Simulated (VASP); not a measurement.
# OsO3 (P4/mmm) in VASP: settings compared

The runs below take OsO3 through relaxation of cell and atoms, relaxation of the atoms, with PBE, LDA.

All numbers are computed with VASP 6.6.1; they aren't measurements. Logs are shortened: lines on timing, memory, paths and dates and some standing lists are left out, and cuts for length are marked.

### 1 Starting point

It takes space group P4/mmm (No. 123, tetragonal). Conventional cell: a = 2.755 Å, b = 2.755 Å, c = 6.980 Å, α = 90.00°, β = 90.00°, γ = 90.00°. Os (site symmetry 4/mmm) has 8 O at 2.54 Å and 4 Os at 2.75 Å as nearest neighbours. O (site symmetry 4mm) has 4 Os at 2.54 Å and 8 O at 2.69 to 2.75 Å as nearest neighbours. O (site symmetry 4/mmm) is surrounded by 12 O at 2.69 to 2.75 Å.

The cell was built by a generator and needn't be a form met in nature.

### 2 Relaxation of cell and atoms, PBE

File INCAR:

```
SYSTEM = OsO3
ALGO = Fast
EDIFF = 1E-6
EDIFFG = -0.005
ENCUT = 600
GGA = PE
IBRION = 2
ISIF = 3
ISMEAR = 0
LASPH = .TRUE.
LCHARG = .FALSE.
LREAL = .FALSE.
LWAVE = .FALSE.
NELM = 80
NSW = 40
PREC = Accurate
SIGMA = 0.05
```

File KPOINTS:

```
k-points
0
G
  10 10 4
  0 0 0
```

File POSCAR:

```
OsO3
1.0
    2.7545844600      0.0000000000      0.0000000000
    0.0000000000      2.7545844600      0.0000000000
    0.0000000000      0.0000000000      6.9795482800
Os O
1 3
Direct
    0.0000000000      0.0000000000      0.0000000000
    0.5000000000      0.5000000000      0.7661913000
    0.0000000000      0.0000000000      0.5000000000
    0.5000000000      0.5000000000      0.2338087000
```

Potentials or basis: VASP PAW PBE potentials, release 64 (Os, O).

On the command line:

```console
cat potpaw_PBE.64/Os/POTCAR potpaw_PBE.64/O/POTCAR > POTCAR
mpirun -np 1 vasp_std > vasp.out
```

OUTCAR:

```text
SYSTEM = OsO3
   EDIFF = 1E-6
   EDIFFG = -0.005
   ENCUT = 600
   GGA = PE
   IBRION = 2
   ISIF = 3
   ISMEAR = 0
   LASPH = .TRUE.
   LREAL = .FALSE.
   NELM = 80
   NSW = 40
   PREC = Accurate

 ion  position               nearest neighbor table
   1  0.000  0.000  0.000-   2 2.54   4 2.54   2 2.54   4 2.54   2 2.54   4 2.54   2 2.54   4 2.54

   2  0.500  0.500  0.766-   1 2.54   1 2.54   1 2.54   1 2.54
   3  0.000  0.000  0.500-
   4  0.500  0.500  0.234-   1 2.54   1 2.54   1 2.54   1 2.54

  LATTYP: Found a simple tetragonal cell.
 ALAT       =     2.7545844600
 C/A-ratio  =     2.5337935291

  Lattice vectors:

 A1 = (   2.7545844600,   0.0000000000,   0.0000000000)
 A2 = (   0.0000000000,   2.7545844600,   0.0000000000)
 A3 = (   0.0000000000,   0.0000000000,   6.9795482800)

Analysis of symmetry for initial positions (statically):
=====================================================================
 Subroutine PRICEL returns:
 Original cell was already a primitive cell.

 Routine SETGRP: Setting up the symmetry group for a
 simple tetragonal supercell.

 Subroutine GETGRP returns: Found 16 space group operations
 (whereof 16 operations were pure point group operations)
 out of a pool of 16 trial point group operations.

The static configuration has the point symmetry D_4h.

Analysis of symmetry for dynamics (positions and initial velocities):
=====================================================================
 Subroutine PRICEL returns:
 Original cell was already a primitive cell.

 Routine SETGRP: Setting up the symmetry group for a
 simple tetragonal supercell.

 Subroutine GETGRP returns: Found 16 space group operations
 (whereof 16 operations were pure point group operations)
 out of a pool of 16 trial point group operations.

The dynamic configuration has the point symmetry D_4h.

 Subroutine INISYM returns: Found 16 space group operations
 (whereof 16 operations are pure point group operations),
 and found     1 'primitive' translations

----------------------------------------------------------------------------------------

                                     Primitive cell

  volume of cell :      52.9590

  direct lattice vectors                    reciprocal lattice vectors
     2.754584460  0.000000000  0.000000000     0.363031163  0.000000000  0.000000000
     0.000000000  2.754584460  0.000000000     0.000000000  0.363031163  0.000000000
     0.000000000  0.000000000  6.979548280     0.000000000  0.000000000  0.143275748

  length of vectors
     2.754584460  2.754584460  6.979548280     0.363031163  0.363031163  0.143275748

  position of ions in fractional coordinates (direct lattice)
     0.000000000  0.000000000  0.000000000
     0.500000000  0.500000000  0.766191300
     0.000000000  0.000000000  0.500000000
     0.500000000  0.500000000  0.233808700

  ion indices of the primitive-cell ions
   primitive index   ion index
                 1           1
                 2           2
                 3           3
                 4           4

----------------------------------------------------------------------------------------

 KPOINTS: k-points

Automatic generation of k-mesh.
 Grid dimensions read from file:
 generate k-points for:   10   10    4

 Generating k-lattice:

  Cartesian coordinates                     Fractional coordinates (reciprocal lattice)
     0.036303116  0.000000000  0.000000000     0.100000000  0.000000000  0.000000000
     0.000000000  0.036303116  0.000000000     0.000000000  0.100000000  0.000000000
     0.000000000  0.000000000  0.035818937     0.000000000  0.000000000  0.250000000

  Length of vectors
     0.036303116  0.036303116  0.035818937

  Shift w.r.t. Gamma in fractional coordinates (k-lattice)
     0.000000000  0.000000000  0.000000000

 Subroutine IBZKPT returns following result:
 ===========================================

 Found     63 irreducible k-points:

 Following reciprocal coordinates:
            Coordinates               Weight
  0.000000  0.000000  0.000000      1.000000
  0.100000  0.000000  0.000000      4.000000
  0.200000  0.000000  0.000000      4.000000
  0.300000  0.000000  0.000000      4.000000
  0.400000  0.000000  0.000000      4.000000
  0.500000  0.000000  0.000000      2.000000
[... 16 lines left out ...]
  0.100000  0.000000  0.250000      8.000000
  0.200000  0.000000  0.250000      8.000000
 [... further k-points ...]
   k-points           NKPTS =     63   k-points in BZ     NKDIM =     63   number of bands    NBANDS=     17
   number of dos      NEDOS =    301   number of ions     NIONS =      4
   total plane-waves  NPLWV =  32256
   dimension x,y,z NGX =    24 NGY =   24 NGZ =   56
   dimension x,y,z NGXF=    48 NGYF=   48 NGZF=  112
   ions per type =               1   3
   NGX,Y,Z   is equivalent  to a cutoff of  14.48, 14.48, 13.34 a.u.
   NGXF,Y,Z  is equivalent  to a cutoff of  28.97, 28.97, 26.68 a.u.
 SYSTEM =  OsO3
   PREC   = accura    normal or accurate (medium, high low for compatibility)
   ISTART =      0    job   : 0-new  1-cont  2-samecut
   ICHARG =      2    charge: 1-file 2-atom 10-const
   ISPIN  =      1    spin polarized calculation?
   LNONCOLLINEAR =      F non collinear calculations
   LSORBIT =      F    spin-orbit coupling
   LASPH  =      T    aspherical Exc in radial PAW
   ENCUT  =  600.0 eV  44.10 Ry    6.64 a.u.   5.50  5.50 13.94*2*pi/ulx,y,z
   NELM   =     80;   NELMIN=  2; NELMDL= -5     # of ELM steps
   EDIFF  = 0.1E-05   stopping-criterion for ELM
   LREAL  =      F    real-space projection
   EDIFFG = -.5E-02   stopping-criterion for IOM
   NSW    =     40    number of steps for IOM
   IBRION =      2    ionic relax: 0-MD 1-quasi-New 2-CG
   NFREE  =      1    steps in history (QN), initial steepest desc. (CG)
   ISIF   =      3    stress and relaxation
   ISYM   =      2    0-nonsym 1-usesym 2-fastsym
   POTIM  = 0.5000    time-step for ionic-motion
   TEBEG  =    0.0;   TEEND  =   0.0 temperature during run
   PSTRESS=    0.0 pullay stress
   NELECT =      26.0000    total number of electrons
   NUPDOWN=      -1.0000    fix difference up-down
   EMIN   =  10.00;   EMAX   =-10.00  energy-range for DOS
   EFERMI =   0.00;   METHOD = LEGACY
   ISMEAR =     0;   SIGMA  =   0.05  broadening in eV -4-tet -1-fermi 0-gaus
   EFERMI_NEDOS =   21; number of points for ismear=-14 and -15
   IALGO  =     68    algorithm
   IMIX   =      4    mixing-type and parameters
     AMIX     =   0.40;   BMIX     =  1.00
     AMIX_MAG =   1.60;   BMIX_MAG =  1.00
  volume/ion in A,a.u.               =      13.24        89.35
  Fermi-wavevector in a.u.,A,eV,Ry     =   1.291475  2.440534 22.693273  1.667909
  Thomas-Fermi vector in A             =   2.423243
   LORBIT       =      0    0 simple, 1 ext, 2 COOP (PROOUT), +10 PAW based schemes
   GGA     = PE    functional components
   LHFCALC =     F    Hartree Fock is set to
   AEXX    =    0.0000 exact exchange contribution
   IVDW    =     0    specifies the selected vdW correction
   LEPSILON=     F    determine dielectric tensor
   LRPA    =     F    only Hartree local field effects (RPA)
 conjugate gradient relaxation of ions
 non-spin polarized calculation
 RMM-DIIS sequential band-by-band and
 Gauss-broadening in eV      SIGMA  =   0.05
  energy-cutoff  :      600.00
  volume of cell :       52.96
 maximum number of plane-waves:      1796
 NGX is ok and might be reduce to    24
   NGX = 11   NGY = 11   NGZ = 27

--------------------------------------- Ionic step        1  -------------------------------------------

 number of electron      25.9999996 magnetization

 Free energy of the ion-electron system (eV)
  ---------------------------------------------------
  ext. energy  EPLUGINS =         0.00000000
  ---------------------------------------------------
  free energy    TOTEN  =       -19.13595928 eV

  energy without entropy =      -19.12936284  energy(sigma->0) =      -19.13266106

------------------------ aborting loop because EDIFF is reached ----------------------------------------

  FORCE on cell =-STRESS in cart. coord.  units (eV):
  Direction    XX          YY          ZZ          XY          YZ          ZX
  --------------------------------------------------------------------------------------
  -------------------------------------------------------------------------------------
  Total       -8.8163547     -8.8163547    -15.1742555      0.0000000     -0.0000000      0.0000000
  in kB     -266.7227972   -266.7227972   -459.0695344      0.0000000     -0.0000000      0.0000000
  external PRESSURE =    -330.8383763 kB  Pullay stress =       0.0000000 kB
[... 95 lines left out ...]
  FREE ENERGIE OF THE ION-ELECTRON SYSTEM (eV)
  ---------------------------------------------------
  free  energy   TOTEN  =       -22.3335642137 eV

  energy  without entropy=      -22.3325782755  energy(sigma->0) =      -22.33307124

 E-fermi :   3.4259     XC(G=0): -11.4517

 val. band max:        3.4191550147   @ k =   0.1000   0.0000   0.0000
 cond. band min:       3.4273968415   @ k =   0.5000   0.2000   0.5000
 fundamental gap:      0.0082418268
 Fermi energy:         3.4258800385

 k-point     1 :       0.0000    0.0000    0.0000
  band No.  band energies     occupation
      1     -18.3140      2.00000
      2     -16.2032      2.00000
      3     -12.7391      2.00000
      4      -5.2550      2.00000
      5      -4.1721      2.00000
      6      -1.7994      2.00000
[... 9 lines left out ...]
     16       5.6606      0.00000
     17       5.6606      0.00000
[... 443 lines left out ...]
      1     -17.7524      2.00000
      2     -16.2060      2.00000
      3     -12.4896      2.00000
      4      -4.9650      2.00000
      5      -3.8336      2.00000
      6      -2.4450      2.00000
[... 9 lines left out ...]
     16       4.5311      0.00000
     17       4.8544      0.00000

 [... further k-points ...]

[... ionic steps 4 to 23 ...]

--------------------------------------- Ionic step       24  -------------------------------------------

 number of electron      26.0000009 magnetization

------------------------ aborting loop because EDIFF is reached ----------------------------------------

  FORCE on cell =-STRESS in cart. coord.  units (eV):
  Direction    XX          YY          ZZ          XY          YZ          ZX
  --------------------------------------------------------------------------------------
  -------------------------------------------------------------------------------------
  Total       -0.0027778     -0.0027778     -0.0639608      0.0000000      0.0000000      0.0000000
  in kB       -0.1014746     -0.1014746     -2.3364931      0.0000000      0.0000000      0.0000000
  external PRESSURE =      -0.8464808 kB  Pullay stress =       0.0000000 kB
[... 61 lines left out ...]
  energy  without entropy=      -22.7396581805  energy(sigma->0) =      -22.74262734

--------------------------------------- Ionic step       26  -------------------------------------------

 number of electron      26.0000009 magnetization

 Free energy of the ion-electron system (eV)
  ---------------------------------------------------
  ext. energy  EPLUGINS =         0.00000000
  ---------------------------------------------------
  free energy    TOTEN  =       -22.74560521 eV

  energy without entropy =      -22.73966283  energy(sigma->0) =      -22.74263402

 E-fermi :   3.4594     XC(G=0): -11.4650

 val. band max:        3.4545748672   @ k =   0.1000   0.0000   0.0000
 cond. band min:       3.4603262740   @ k =   0.5000   0.2000   0.5000
 fundamental gap:      0.0057514068
 Fermi energy:         3.4594243820

 k-point     1 :       0.0000    0.0000    0.0000
  band No.  band energies     occupation
      1     -18.3086      2.00000
      2     -16.2011      2.00000
      3     -12.7151      2.00000
      4      -5.2611      2.00000
      5      -4.1798      2.00000
      6      -1.7819      2.00000
[... 9 lines left out ...]
     16       5.6945      0.00000
     17       5.6945      0.00000
[... 443 lines left out ...]
      1     -17.7436      2.00000
      2     -16.2039      2.00000
      3     -12.4633      2.00000
      4      -4.9653      2.00000
      5      -3.8293      2.00000
      6      -2.4371      2.00000
[... 9 lines left out ...]
     16       4.5637      0.00000
     17       4.8880      0.00000

 [... further k-points ...]

------------------------ aborting loop because EDIFF is reached ----------------------------------------

  FORCE on cell =-STRESS in cart. coord.  units (eV):
  Direction    XX          YY          ZZ          XY          YZ          ZX
  --------------------------------------------------------------------------------------
  -------------------------------------------------------------------------------------
  Total       -0.0177472     -0.0177472      0.0079063      0.0000000      0.0000000     -0.0000000
  in kB       -0.6485241     -0.6485241      0.2889144      0.0000000      0.0000000     -0.0000000
  external PRESSURE =      -0.3360446 kB  Pullay stress =       0.0000000 kB
[... 19 lines left out ...]
  FREE ENERGIE OF THE ION-ELECTRON SYSTEM (eV)
  ---------------------------------------------------
  free  energy   TOTEN  =       -22.7456052071 eV

  energy  without entropy=      -22.7396628298  energy(sigma->0) =      -22.74263402

 reached required accuracy - stopping structural energy minimisation
```

Wall time 14 min (1 thread of Intel Xeon Platinum 8488C (Sapphire Rapids), shared host); peak memory 0.24 GiB.

Results:

```yaml
Free_energy: -22.7456 eV
Relaxed_volume: 10.96 Å³/atom
Relaxed_cell: a = 2.593 Å, b = 2.593 Å, c = 6.522 Å, α = 90.00°, β = 90.00°, γ = 90.00°
Space_group_after_relaxing_to_0.05_Å: P4/mmm (No. 123)
Energy_gained_by_relaxing: 902.4 meV/atom
Ionic_steps: 26
Pressure_after_relaxing: 0.0 GPa
Band_gap_on_the_k_mesh: none (metal or under the smearing width)
```

The path:
```csv
step,energy change (eV),largest force (eV/Å),pressure (GPa),volume (Å³)
1,0.0000,4.0747,-33.08,52.96
2,-2.6625,0.5120,51.00,34.55
3,-3.1976,1.9673,9.04,38.43
4,-3.1989,1.8432,11.13,38.16
5,-3.4621,0.9750,6.56,39.52
6,-3.5076,0.0240,6.99,39.16
7,-3.5165,0.7476,-5.69,41.37
8,-3.5342,0.4141,-0.35,40.36
9,-3.5539,0.2967,-0.32,40.73
10,-3.5908,0.0578,0.30,41.83
11,-3.5834,0.8044,3.70,43.98
12,-3.5977,0.4732,1.96,42.93
13,-3.6075,0.1976,0.35,43.55
14,-3.6089,0.1003,-0.18,43.77
15,-3.6085,0.0888,-1.17,44.21
16,-3.6093,0.0337,-0.49,43.93
17,-3.6093,0.0244,-0.60,43.95
18,-3.6096,0.0201,-0.13,43.88
19,-3.6096,0.0213,-0.06,43.86
20,-3.6096,0.0184,0.07,43.84
21,-3.6096,0.0177,0.04,43.85
22,-3.6096,0.0181,0.00,43.86
23,-3.6096,0.0191,-0.02,43.86
24,-3.6096,0.0116,-0.08,43.86
25,-3.6096,0.0005,-0.11,43.86
26,-3.6096,0.0000,-0.03,43.84
```

Final structure:
```
Os O
1.0
     2.59284    0.00000    0.00000
     0.00000    2.59284    0.00000
     0.00000    0.00000    6.52174
Os O
1 3
Direct
  0.00000 0.00000 0.00000
  0.50000 0.50000 0.82017
  0.00000 0.00000 0.50000
  0.50000 0.50000 0.17983
```

Caveat: the volume moved by over 15 % at a fixed basis, so the end points are rough. Spin-orbit coupling is left out, which matters for the levels of Os.

### 3 Relaxation of the atoms, LDA

File INCAR:

```
SYSTEM = OsO3
  PREC = Accurate
  ENCUT = 520
  EDIFF = 1E-6
  ISMEAR = 0
  SIGMA = 0.05
  LREAL = .FALSE.
  LASPH = .TRUE.
  NELM = 60
  ALGO = Fast
  ISIF = 2
  LWAVE = .FALSE.
  LCHARG = .FALSE.
  GGA = CA
  IBRION = 2
  NSW = 60
  EDIFFG = -0.02
```

File KPOINTS:

```
regular mesh
0
G
  10 10 4
  0 0 0
```

POSCAR is that of step 2.

Potentials or basis: VASP PAW LDA potentials, release 64 (Os, O).

On the command line:

```console
cat potpaw_LDA.64/Os/POTCAR potpaw_LDA.64/O/POTCAR > POTCAR
mpirun -np 1 vasp_std > vasp.out
```

Run time: 5.1 min. Hardware: 1 thread of Intel Xeon Platinum 8488C (Sapphire Rapids), shared host; peak memory 0.18 GiB.

The run converged. Its results:

- Free energy: -25.1291 eV
- Energy gained by relaxing: 795.9 meV/atom
- Ionic steps: 10
- Pressure after relaxing: -27.6 GPa
- Band gap on the k mesh: none (metal or under the smearing width)

Stress tensor (GPa, compression positive):
```
-37.53   0.00   0.00
  0.00 -37.53   0.00
  0.00   0.00  -7.88
```

The path:
| step | energy change (eV) | largest force (eV/Å) | pressure (GPa) |
| --- | --- | --- | --- |
| 1 | 0.0000 | 4.2568 | -43.30 |
| 2 | -1.7273 | 3.8843 | -40.61 |
| 3 | -0.0941 | 9.1289 | 9.71 |
| 4 | -2.8930 | 2.1796 | -34.34 |
| 5 | -3.0337 | 1.9982 | -21.88 |
| 6 | -3.1730 | 0.4120 | -28.85 |
| 7 | -3.1834 | 0.0615 | -27.81 |
| 8 | -3.1822 | 0.1840 | -27.14 |
| 9 | -3.1831 | 0.0961 | -27.91 |
| 10 | -3.1835 | 0.0011 | -27.65 |

Final structure:
```yaml
crystal:
  lattice:
    - [2.75458, 0.00000, 0.00000]
    - [0.00000, 2.75458, 0.00000]
    - [0.00000, 0.00000, 6.97955]
  atoms:
    - { symbol: Os, position: [0.00000, 0.00000, 0.00000] }
    - { symbol: O, position: [0.50000, 0.50000, 0.83874] }
    - { symbol: O, position: [0.00000, 0.00000, 0.50000] }
    - { symbol: O, position: [0.50000, 0.50000, 0.16126] }
```

Levels at points of the mesh, in eV from the Fermi level:
```
           k point  band 10  band 11  band 12  band 13  band 14  band 15  band 16  band 17
(0.00, 0.00, 0.00)    -2.51    -0.61    -0.44    -0.17     0.52     0.52     1.97     2.61
(0.50, 0.00, 0.00)    -2.40    -1.57    -0.91    -0.24    -0.06     0.70     0.72     1.82
(0.50, 0.50, 0.00)    -1.13    -1.13    -0.96     0.01     1.42     1.77     2.36     2.36
(0.00, 0.00, 0.50)    -1.99    -0.82    -0.61    -0.42     0.51     0.51     1.97     1.97
(0.50, 0.00, 0.50)    -2.40    -1.66    -0.91    -0.16     0.12     0.71     0.72     1.82
(0.50, 0.50, 0.50)    -1.16    -1.15    -1.15     0.27     1.42     1.78     2.38     2.38
```

### 4 The reference run

An earlier run on the cell as given: functional PBE; potentials or basis VASP PAW PBE potentials, release 64 (Os, O); cutoff 520 eV; k mesh 10 × 10 × 4; occupations fermi-dirac, width 0.05 eV; no spin polarisation.

* Pressure: -33.7 GPa
* Largest force: 4.053 eV/Å
* Band gap on the k mesh: none (metal or under the smearing width)

### 5 Overview

| task | level | potentials or basis | cell | cutoff (eV) | smearing | gap on the mesh (eV) | pressure (GPa) |
| --- | --- | --- | --- | --- | --- | --- | --- |
| relaxation of cell and atoms | PBE | VASP PAW PBE potentials, release 64 (Os, O) | relaxed | 600 | gaussian 0.05 eV | none | 0.0 |
| relaxation of the atoms | LDA | VASP PAW LDA potentials, release 64 (Os, O) | atoms relaxed | 520 | gaussian 0.05 eV | none | -27.6 |
| single point | PBE | VASP PAW PBE potentials, release 64 (Os, O) | as given | 520 | fermi-dirac 0.05 eV | none | -33.7 |

Alike in all rows: no spin polarisation; k mesh 10 × 10 × 4.

Caveats: the volume moved by over 15 % at a fixed basis, so the end points are rough (some runs); the pressure on the cell as given is tens of GPa (some runs); forces of over 1 eV/Å show positions far from the minimum, so gaps and moduli don't describe the material at rest (some runs).

Absolute energies hang on the potentials; compare differences alone.
